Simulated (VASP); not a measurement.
Calculation: PBE GGA, VASP's PBE PAW potentials (set 64) (plane waves; VASP).

VASP input:

### KPOINTS
```
Automatic
0
gamma
  11 11 6
0 0 0
```

### INCAR
```
# general
SYSTEM  = MnAs
PREC    = Accurate
ENCUT   = 500
LREAL   = .False.
LASPH   = .True.

# electronic loop
EDIFF   = 1E-6
NELM    = 100
ALGO    = Normal
LMAXMIX = 4

# smearing
ISMEAR  = 1
SIGMA   = 0.1

# functional
GGA     = PE

# spin
ISPIN   = 2
MAGMOM  = 2*2.9 2*-0.1

# ions
IBRION  = 2
NSW     = 40
ISIF    = 3
EDIFFG  = -0.02
PSTRESS = 300

# output
LWAVE   = .False.
LCHARG  = .False.
LORBIT  = 10
```

File POSCAR:
```
MnAs
1.0
  1.6122510227  -2.7924961824   0.0000000000
  1.6122510227   2.7924961824   0.0000000000
  0.0000000000   0.0000000000   5.5342368753
Mn As
2 2
Direct
  0.0000000000   0.0000000000   0.5000000000
  0.0000000000   0.0000000000   0.0000000000
  0.3333330000   0.6666670000   0.2500000000
  0.6666670000   0.3333330000   0.7500000000
```

POTCAR, in this order: Mn_pv As (PBE.64 set). Program: vasp_std.

Output of the run:

OSZICAR:
```
       N       E                     dE             d eps       ncg     rms          rms(c)
DAV:   1     0.360925820029E+03    0.36093E+03   -0.19476E+04  6568   0.161E+03
DAV:   2    -0.852205159254E+01   -0.36945E+03   -0.35693E+03  6438   0.456E+02
DAV:   3    -0.287423089035E+02   -0.20220E+02   -0.19672E+02  7441   0.114E+02
DAV:   4    -0.291077401428E+02   -0.36543E+00   -0.36416E+00  6894   0.152E+01
DAV:   5    -0.291124190656E+02   -0.46789E-02   -0.46781E-02  7239   0.190E+00    0.241E+01
DAV:   6    -0.292919892015E+02   -0.17957E+00   -0.30863E+01  6817   0.605E+01    0.157E+01
DAV:   7    -0.272119959445E+02    0.20800E+01   -0.13071E+01  6587   0.416E+01    0.735E+00
DAV:   8    -0.271517601649E+02    0.60236E-01   -0.65610E-01  6578   0.604E+00    0.275E+00
DAV:   9    -0.271477700792E+02    0.39901E-02   -0.69237E-02  6875   0.261E+00    0.838E-01
DAV:  10    -0.271486445539E+02   -0.87447E-03   -0.57180E-03  6877   0.674E-01    0.390E-01
DAV:  11    -0.271487536941E+02   -0.10914E-03   -0.10422E-03  6968   0.251E-01    0.130E-01
DAV:  12    -0.271488248836E+02   -0.71189E-04   -0.13790E-04  6581   0.115E-01    0.517E-02
DAV:  13    -0.271488312574E+02   -0.63738E-05   -0.52256E-05  7178   0.704E-02    0.166E-02
DAV:  14    -0.271488319025E+02   -0.64513E-06   -0.37334E-06  5461   0.175E-02
   1 F= -.17817929E+02 E0= -.17818095E+02  d E =-.178179E+02  mag=     2.4583
```

File OUTCAR:
```
------------------------ aborting loop because EDIFF is reached ----------------------------------------
  FORCE on cell =-STRESS in cart. coord.  units (eV):
  Direction    XX          YY          ZZ          XY          YZ          ZX
  --------------------------------------------------------------------------------------
  Total        9.3225939      9.3225638      9.3926742      0.0000000     -0.0000000      0.0000000
  in kB      299.7328612    299.7318944    301.9860281      0.0000000     -0.0000000      0.0000000
  external PRESSURE =       0.4835946 kB  Pullay stress =     300.0000000 kB
  volume of cell :       49.83
      direct lattice vectors                 reciprocal lattice vectors
     1.612251023 -2.792496182  0.000000000     0.310125404 -0.179051274  0.000000000
     1.612251023  2.792496182  0.000000000     0.310125404  0.179051274  0.000000000
     0.000000000  0.000000000  5.534236875     0.000000000  0.000000000  0.180693386
 POSITION                                       TOTAL-FORCE (eV/Angst)
 -----------------------------------------------------------------------------------
      0.00000      0.00000      2.76712         0.000000      0.000000     -0.000000
      0.00000      0.00000      0.00000         0.000000      0.000000     -0.000000
      1.61225      0.93083      1.38356        -0.000000     -0.000000     -0.000000
      1.61225     -0.93083      4.15068         0.000000      0.000000      0.000000
 -----------------------------------------------------------------------------------
    total drift:                               -0.000000     -0.000000     -0.000000
  FREE ENERGIE OF THE ION-ELECTRON SYSTEM (eV)
  ---------------------------------------------------
  free  energy   TOTEN  =       -27.1488319025 eV

  energy  without entropy=      -27.1493294257  energy(sigma->0) =      -27.14899774
  enthalpy is  TOTEN    =       -17.8179291985 eV   P V=        9.3309027040

 total charge

# of ion       s       p       d       tot
------------------------------------------
    1        0.333   6.367   5.439  12.139
    2        0.333   6.367   5.439  12.139
    3        1.209   1.651   0.131   2.990
    4        1.209   1.651   0.131   2.990
--------------------------------------------------
tot          3.084  16.035  11.140  30.259

 magnetization (x)

# of ion       s       p       d       tot
------------------------------------------
    1        0.018   0.005   1.282   1.304
    2        0.018   0.005   1.282   1.304
    3       -0.006  -0.055  -0.003  -0.064
    4       -0.006  -0.055  -0.003  -0.064
--------------------------------------------------
tot          0.024  -0.101   2.557   2.480

 reached required accuracy - stopping structural energy minimisation
```
(Selected blocks of OUTCAR.)

The compound is MnAs in the NiAs type structure. It was relaxed first under an external pressure of 30 GPa.
